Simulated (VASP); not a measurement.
```xyz
4
Lattice="2.2400 -3.1200 0.0000 2.2400 3.1200 0.0000 0.0000 0.0000 8.2600" Properties=species:S:1:pos:R:3 pbc="T T T"
Cl     3.9367     0.0089     7.4293
Cl     2.7739    -0.0081     3.2852
Cl     1.7016    -0.0102     4.9795
Cl     0.5477     0.0094     0.8260
```

Method: PBE GGA, VASP's PBE PAW potentials (set 64) (plane waves; VASP). Numerical set-up: 300 eV cut-off, 7×7×3 Γ-centred mesh, Fermi-Dirac smearing of 0.020 eV, potentials Cl.

Problem. Estimate the energy per atom (σ→0), largest force, band gap (on the k-mesh) with the smallest direct gap where there is one.

Solution. 
```yaml
band gap (on the k-mesh): 2.61 eV
smallest direct gap (on the k-mesh): 2.61 eV
energy per atom (σ→0): -176.0 kJ/mol of atoms
largest_force: 0.435 eV/Å
```

The structure is a typed Cl crystal. The cell was not relaxed at this level, atoms are displaced from their ideal sites.
